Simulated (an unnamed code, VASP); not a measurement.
NaLi2 in VASP and in the unnamed code

File INCAR:

```
PREC     = Accurate       # precision mode
ENCUT    = 600            # plane-wave cutoff, eV
EDIFF    = 1E-6           # SCF threshold, eV
ISMEAR   = 0              # smearing method
SIGMA    = 0.1            # smearing width, eV
LREAL    = F              # projectors in reciprocal space
LASPH    = T              # aspherical terms in the spheres
NELM     = 60             # most SCF steps
ALGO     = Normal         # electronic algorithm
ISIF     = 3              # what is computed and relaxed
LWAVE    = F              # write WAVECAR
LCHARG   = F              # write CHGCAR
GGA      = PE             # functional
IBRION   = 2              # ionic algorithm
NSW      = 90             # ionic steps
EDIFFG   = -0.04          # ionic threshold
```

The input KPOINTS:

```
Automatic mesh
0
Gamma
  4 4 4
```

File POSCAR:

```
NaLi2
1.0
    0.0000000000      3.5659003462      3.5659003462
    3.5659003462      0.0000000000      3.5659003462
    3.5659003462      3.5659003462      0.0000000000
Na Li
2 4
Direct
    0.0000000000      0.0000000000      0.0000000000
    0.2500000000      0.2500000000      0.2500000000
    0.6250000000      0.6250000000      0.6250000000
    0.1250000000      0.6250000000      0.6250000000
    0.6250000000      0.6250000000      0.1250000000
    0.6250000000      0.1250000000      0.6250000000
```

Input for the unnamed code:

```yaml
crystal:
  lattice:
    - [0.0, 3.5659003462, 3.5659003462]
    - [3.5659003462, 0.0, 3.5659003462]
    - [3.5659003462, 3.5659003462, 0.0]
  atoms:
    - { symbol: Na, position: [0.0, 0.0, 0.0] }
    - { symbol: Na, position: [0.25, 0.25, 0.25] }
    - { symbol: Li, position: [0.625, 0.625, 0.625] }
    - { symbol: Li, position: [0.125, 0.625, 0.625] }
    - { symbol: Li, position: [0.625, 0.625, 0.125] }
    - { symbol: Li, position: [0.625, 0.125, 0.625] }
basis:
  ecutwfc: 420
kpoints:
  mp_grid: { grid: [4, 4, 4] }
hamiltonian:
  xc: pbe
scf:
  occupations: { method: gaussian, width: 0.1 }
  lower_state_search: "off"
output:
  forces: true
  stress: true
  eigenvalues: true
relax:
  adjacent_minimum: "off"
  f_tol: 0.04
  max_steps: 70
  cell: { stress_tol: 0.4 }
```

Alike in both runs: task relaxation of cell and atoms; functional PBE; k mesh 4 × 4 × 4; occupations gaussian, width 0.1 eV; no spin polarisation.

```csv
,VASP,unnamed code
version,VASP 6.6.1,unnamed code
potentials or method,"VASP PAW PBE potentials, release 64 (Na_pv, Li_sv)","scalar-relativistic, plane waves, PAW"
plane-wave cutoff (eV),600,420
valence electrons in the cell,26,30
```

VASP gave:

```
gap on the k mesh at the Fermi level, each at its own relaxed structure (eV) : none
relaxed volume (Å³/atom)                                                     : 24.22
relaxed cell length with the largest relative difference (Å)                 : 5.901
energy change over the relaxation (meV/atom)                                 : -345
```

Which values does the unnamed code return?

gap on the k mesh at the Fermi level, each at its own relaxed structure (eV): none; relaxed volume (Å³/atom): 25.55; relaxed cell length with the largest relative difference (Å): 6.008; energy change over the relaxation (meV/atom): -368.

A gap of «none» marks a metal or a gap that the smearing closes. One of these differences is far larger than is usual between the two programs; its cause wasn't traced. The two sets of potentials don't hold the same shells in valence.

Caveats: the k mesh is coarse (spacing up to 0.38 Å⁻¹), so the values aren't converged; the cutoff is under 1.25 times the usual one of these potentials, so pressure, stress and relaxed cells hold a basis-set (Pulay) error (VASP); the volume moved by over 15 % (VASP).

Time and hardware:

- unnamed code: 6 s of wall time on 1 thread of an Intel Xeon 6975P-C (Granite Rapids), started by `dft run input.yaml --threads 1 --pin off --max-ram 2560MiB --backend cpu --events-out ev --progress --plain --runs-dir out`.

Each run was timed once on a shared host, so it is rough. The unnamed code's time covers its whole relaxation, of 8 steps. The unnamed code was a development build.
